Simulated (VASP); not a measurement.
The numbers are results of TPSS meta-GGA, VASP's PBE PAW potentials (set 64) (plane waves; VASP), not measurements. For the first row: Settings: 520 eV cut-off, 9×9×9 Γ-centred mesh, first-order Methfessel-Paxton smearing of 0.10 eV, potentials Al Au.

| system | energy (eV/atom) |
|---|---|
| AuAl2 (fluorite) | -6.7949 |
| Al (fcc) | -7.9248 |
| Au (fcc) | -3.5358 |

The references are the elements' solids at the same level; no temperature or zero-point terms are added.  Spin-orbit coupling, which acts on gold's electrons, is left out in all three rows.

**Question.** What is the formation energy per atom of AuAl₂?

**Answer.** The references average (2×(-7.9248) + 1×(-3.5358))/3 = -6.4618 eV, so the formation energy is -6.7949 − (-6.4618) = -0.333 eV/atom.
